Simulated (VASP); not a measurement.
# LiTi3 (Pm-3m) in VASP: single point with PBEsol

Aim: the single point of LiTi3 with PBEsol.

Program: VASP 6.6.1. These are calculated values, not measurements. Logs are shortened: lines on timing, memory, paths and dates and some standing lists are left out, and cuts for length are marked.

## 1. The cell of the first run

Symmetry: Pm-3m, No. 221, cubic system. The conventional cell has a = 3.994 Å, b = 3.994 Å, c = 3.994 Å, α = 90.00°, β = 90.00°, γ = 90.00°. Within 3.7 Å of Ti (site symmetry 4/mmm) lie 8 Ti at 2.82 Å and 4 Li at 2.82 Å. Li (site symmetry m-3m) has 12 Ti at 2.82 Å within 3.7 Å.

## 2. Single point, PBEsol

Input file INCAR:

```
ALGO = Normal
EDIFF = 1E-6
ENCUT = 520
GGA = PS
ISIF = 2
ISMEAR = 1
LASPH = T
LCHARG = F
LREAL = F
LWAVE = F
NBANDS = 28
NELM = 80
PREC = Accurate
SIGMA = 0.05
```

Input file KPOINTS:

```
k-points
0
Gamma
  10 10 10
```

Input file POSCAR:

```
LiTi3
1.0
    3.9939581787      0.0000000000      0.0000000000
    0.0000000000      3.9939581787      0.0000000000
    0.0000000000      0.0000000000      3.9939581787
Ti Li
3 1
Direct
    0.0000000000      0.0000000000      0.0000000000
    0.0000000000      0.5000000000      0.5000000000
    0.5000000000      0.0000000000      0.5000000000
    0.5000000000      0.5000000000      0.0000000000
```

Potentials or basis: VASP PAW PBE potentials, release 64 (Ti_sv, Li_sv).

Started as:

```sh
> cat potpaw_PBE.64/Ti_sv/POTCAR potpaw_PBE.64/Li_sv/POTCAR > POTCAR
> mpirun -np 1 vasp_std > vasp.out
```

OUTCAR:

```text
EDIFF = 1E-6
   ENCUT = 520
   GGA = PS
   ISIF = 2
   ISMEAR = 1
   LASPH = T
   LREAL = F
   NELM = 80
   PREC = Accurate

 ion  position               nearest neighbor table
   1  0.000  0.000  0.000-   2 2.82   3 2.82   2 2.82   3 2.82   2 2.82   2 2.82   3 2.82   3 2.82

   2  0.000  0.500  0.500-   1 2.82   3 2.82   1 2.82   1 2.82   3 2.82   1 2.82   3 2.82   3 2.82

   3  0.500  0.000  0.500-   1 2.82   2 2.82   1 2.82   2 2.82   1 2.82   2 2.82   1 2.82   2 2.82

   4  0.500  0.500  0.000-

  LATTYP: Found a simple cubic cell.
 ALAT       =     3.9939581787

  Lattice vectors:

 A1 = (   3.9939581787,   0.0000000000,   0.0000000000)
 A2 = (   0.0000000000,   3.9939581787,   0.0000000000)
 A3 = (   0.0000000000,   0.0000000000,   3.9939581787)

Analysis of symmetry for initial positions (statically):
=====================================================================
 Subroutine PRICEL returns:
 Original cell was already a primitive cell.

 Routine SETGRP: Setting up the symmetry group for a
 simple cubic supercell.

 Subroutine GETGRP returns: Found 48 space group operations
 (whereof 16 operations were pure point group operations)
 out of a pool of 48 trial point group operations.

The static configuration has the point symmetry D_4h.
 The point group associated with its full space group is O_h .

Analysis of symmetry for dynamics (positions and initial velocities):
=====================================================================
 Subroutine PRICEL returns:
 Original cell was already a primitive cell.

 Routine SETGRP: Setting up the symmetry group for a
 simple cubic supercell.

 Subroutine GETGRP returns: Found 48 space group operations
 (whereof 16 operations were pure point group operations)
 out of a pool of 48 trial point group operations.

The dynamic configuration has the point symmetry D_4h.
 The point group associated with its full space group is O_h .

 Subroutine INISYM returns: Found 48 space group operations
 (whereof 16 operations are pure point group operations),
 and found     1 'primitive' translations

----------------------------------------------------------------------------------------

                                     Primitive cell

  volume of cell :      63.7104

  direct lattice vectors                    reciprocal lattice vectors
     3.993958179  0.000000000  0.000000000     0.250378185  0.000000000  0.000000000
     0.000000000  3.993958179  0.000000000     0.000000000  0.250378185  0.000000000
     0.000000000  0.000000000  3.993958179     0.000000000  0.000000000  0.250378185

  length of vectors
     3.993958179  3.993958179  3.993958179     0.250378185  0.250378185  0.250378185

  position of ions in fractional coordinates (direct lattice)
     0.000000000  0.000000000  0.000000000
     0.000000000  0.500000000  0.500000000
     0.500000000  0.000000000  0.500000000
     0.500000000  0.500000000  0.000000000

  ion indices of the primitive-cell ions
   primitive index   ion index
                 1           1
                 2           2
                 3           3
                 4           4

----------------------------------------------------------------------------------------

 KPOINTS: k-points

Automatic generation of k-mesh.
 Grid dimensions read from file:
 generate k-points for:   10   10   10

 Generating k-lattice:

  Cartesian coordinates                     Fractional coordinates (reciprocal lattice)
     0.025037819  0.000000000  0.000000000     0.100000000  0.000000000  0.000000000
     0.000000000  0.025037819  0.000000000     0.000000000  0.100000000  0.000000000
     0.000000000  0.000000000  0.025037819     0.000000000  0.000000000  0.100000000

  Length of vectors
     0.025037819  0.025037819  0.025037819

  Shift w.r.t. Gamma in fractional coordinates (k-lattice)
     0.000000000  0.000000000  0.000000000

 Subroutine IBZKPT returns following result:
 ===========================================

 Found     56 irreducible k-points:

 Following reciprocal coordinates:
            Coordinates               Weight
  0.000000  0.000000  0.000000      1.000000
  0.100000  0.000000  0.000000      6.000000
  0.200000  0.000000  0.000000      6.000000
  0.300000  0.000000  0.000000      6.000000
  0.400000  0.000000  0.000000      6.000000
  0.500000  0.000000  0.000000      3.000000
[... 16 lines left out ...]
  0.200000  0.100000  0.100000     24.000000
  0.300000  0.100000  0.100000     24.000000
 [... further k-points ...]
   k-points           NKPTS =     56   k-points in BZ     NKDIM =     56   number of bands    NBANDS=     28
   number of dos      NEDOS =    301   number of ions     NIONS =      4
   total plane-waves  NPLWV =  27000
   dimension x,y,z NGX =    30 NGY =   30 NGZ =   30
   dimension x,y,z NGXF=    60 NGYF=   60 NGZF=   60
   ions per type =               3   1
   NGX,Y,Z   is equivalent  to a cutoff of  12.49, 12.49, 12.49 a.u.
   NGXF,Y,Z  is equivalent  to a cutoff of  24.97, 24.97, 24.97 a.u.
 SYSTEM =  unknown system
   PREC   = accura    normal or accurate (medium, high low for compatibility)
   ISTART =      0    job   : 0-new  1-cont  2-samecut
   ICHARG =      2    charge: 1-file 2-atom 10-const
   ISPIN  =      1    spin polarized calculation?
   LNONCOLLINEAR =      F non collinear calculations
   LSORBIT =      F    spin-orbit coupling
   LASPH  =      T    aspherical Exc in radial PAW
   ENCUT  =  520.0 eV  38.22 Ry    6.18 a.u.   7.43  7.43  7.43*2*pi/ulx,y,z
   NELM   =     80;   NELMIN=  2; NELMDL= -5     # of ELM steps
   EDIFF  = 0.1E-05   stopping-criterion for ELM
   LREAL  =      F    real-space projection
   EDIFFG = 0.1E-04   stopping-criterion for IOM
   NSW    =      0    number of steps for IOM
   IBRION =     -1    ionic relax: 0-MD 1-quasi-New 2-CG
   NFREE  =      0    steps in history (QN), initial steepest desc. (CG)
   ISIF   =      2    stress and relaxation
   ISYM   =      2    0-nonsym 1-usesym 2-fastsym
   POTIM  = 0.5000    time-step for ionic-motion
   TEBEG  =    0.0;   TEEND  =   0.0 temperature during run
   PSTRESS=    0.0 pullay stress
   NELECT =      39.0000    total number of electrons
   NUPDOWN=      -1.0000    fix difference up-down
   EMIN   =  10.00;   EMAX   =-10.00  energy-range for DOS
   EFERMI =   0.00;   METHOD = LEGACY
   ISMEAR =     1;   SIGMA  =   0.05  broadening in eV -4-tet -1-fermi 0-gaus
   EFERMI_NEDOS =   21; number of points for ismear=-14 and -15
   IALGO  =     38    algorithm
   IMIX   =      4    mixing-type and parameters
     AMIX     =   0.40;   BMIX     =  1.00
     AMIX_MAG =   1.60;   BMIX_MAG =  1.00
  volume/ion in A,a.u.               =      15.93       107.48
  Fermi-wavevector in a.u.,A,eV,Ry     =   1.390036  2.626788 26.289195  1.932201
  Thomas-Fermi vector in A             =   2.514010
   LORBIT       =      0    0 simple, 1 ext, 2 COOP (PROOUT), +10 PAW based schemes
   GGA     = PS    functional components
   LHFCALC =     F    Hartree Fock is set to
   AEXX    =    0.0000 exact exchange contribution
   IVDW    =     0    specifies the selected vdW correction
   LEPSILON=     F    determine dielectric tensor
   LRPA    =     F    only Hartree local field effects (RPA)
 non-spin polarized calculation
 Methfessel and Paxton  Order N= 1 SIGMA  =   0.05
  energy-cutoff  :      520.00
  volume of cell :       63.71
 maximum number of plane-waves:      1743
 NGX is ok and might be reduce to    30
   NGX = 15   NGY = 15   NGZ = 15

 number of electron      38.9999982 magnetization

 Free energy of the ion-electron system (eV)
  ---------------------------------------------------
  ext. energy  EPLUGINS =         0.00000000
  ---------------------------------------------------
  free energy    TOTEN  =       -25.74663212 eV

  energy without entropy =      -25.74675088  energy(sigma->0) =      -25.74667170

 E-fermi :   6.8198     XC(G=0): -11.0668

 val. band max:        6.8120559366   @ k =   0.5000   0.4000   0.2000
 cond. band min:       6.8321627438   @ k =   0.4000   0.3000   0.3000
 fundamental gap:      0.0201068072
 Fermi energy:         6.8197867353

 k-point     1 :       0.0000    0.0000    0.0000
  band No.  band energies     occupation
      1     -49.4486      2.00000
      2     -49.2752      2.00000
      3     -49.2752      2.00000
      4     -36.8368      2.00000
      5     -26.0102      2.00000
      6     -26.0102      2.00000
[... 20 lines left out ...]
     27      10.1485      0.00000
     28      10.1485      0.00000

 k-point     2 :       0.1000    0.0000    0.0000
  band No.  band energies     occupation
      1     -49.4448      2.00000
      2     -49.2790      2.00000
      3     -49.2752      2.00000
      4     -36.8368      2.00000
      5     -26.0019      2.00000
      6     -26.0019      2.00000
[... 20 lines left out ...]
     27      10.0577      0.00000
     28      10.1508      0.00000

 k-point     3 :       0.2000    0.0000    0.0000
  band No.  band energies     occupation
      1     -49.4341      2.00000
      2     -49.2897      2.00000
      3     -49.2750      2.00000
      4     -36.8368      2.00000
      5     -25.9787      2.00000
      6     -25.9787      2.00000
[... 20 lines left out ...]
     27       9.7599      0.00000
     28      10.1437      0.00000

 k-point     4 :       0.3000    0.0000    0.0000
  band No.  band energies     occupation
      1     -49.4179      2.00000
      2     -49.3058      2.00000
      3     -49.2749      2.00000
      4     -36.8369      2.00000
      5     -25.9454      2.00000
      6     -25.9454      2.00000
[... 578 lines left out ...]
     27       9.9882      0.00000
     28      10.3576      0.00000

 k-point    23 :       0.2000    0.1000    0.1000
  band No.  band energies     occupation
      1     -49.4272      2.00000
      2     -49.2909      2.00000
      3     -49.2805      2.00000
      4     -36.8369      2.00000
      5     -26.0100      2.00000
      6     -25.9441      2.00000
[... 20 lines left out ...]
     27       9.9962      0.00000
     28      10.2500      0.00000

 k-point    24 :       0.3000    0.1000    0.1000
  band No.  band energies     occupation
      1     -49.4117      2.00000
      2     -49.3064      2.00000
      3     -49.2803      2.00000
      4     -36.8369      2.00000
      5     -25.9855      2.00000
      6     -25.9118      2.00000
[... 20 lines left out ...]
     27       9.8766      0.00000
     28       9.9519      0.00000

 [... further k-points ...]
[... 5 lines left out ...]
  --------------------------------------------------------------------------------------
  -------------------------------------------------------------------------------------
  Total       -0.0852249     -0.0852249     -0.0852249     -0.0000000     -0.0000000      0.0000000
  in kB       -2.1432199     -2.1432199     -2.1432199     -0.0000000     -0.0000000      0.0000000
  external PRESSURE =      -2.1432199 kB  Pullay stress =       0.0000000 kB

 VOLUME and BASIS-vectors are now :
 -----------------------------------------------------------------------------
  energy-cutoff  :      520.00
  volume of cell :       63.71
      direct lattice vectors                 reciprocal lattice vectors
     3.993958179  0.000000000  0.000000000     0.250378185  0.000000000  0.000000000
     0.000000000  3.993958179  0.000000000     0.000000000  0.250378185  0.000000000
     0.000000000  0.000000000  3.993958179     0.000000000  0.000000000  0.250378185

 POSITION                                       TOTAL-FORCE (eV/Angst)
 -----------------------------------------------------------------------------------
      0.00000      0.00000      0.00000         0.000000      0.000000      0.000000
      0.00000      1.99698      1.99698         0.000000      0.000000      0.000000
      1.99698      0.00000      1.99698         0.000000      0.000000      0.000000
      1.99698      1.99698      0.00000         0.000000      0.000000      0.000000
 -----------------------------------------------------------------------------------
    total drift:                                0.000000      0.000000     -0.000000

  FREE ENERGIE OF THE ION-ELECTRON SYSTEM (eV)
  ---------------------------------------------------
  free  energy   TOTEN  =       -25.7466321177 eV

  energy  without entropy=      -25.7467508782  energy(sigma->0) =      -25.74667170
```

Wall time 91 s (1 thread of Intel Xeon 6975P-C, shared host); peak memory 0.22 GiB.

What came out:

```
Free energy            : -25.7466 eV
Band gap on the k mesh : zero (an odd number of electrons rules out a gap without spin polarisation)
```

Caveat: the cutoff is under 1.25 times the usual one of these potentials, so pressure, stress and relaxed cells hold a basis-set (Pulay) error; the PAW data sets were made with another functional, which shifts forces and pressure a little.
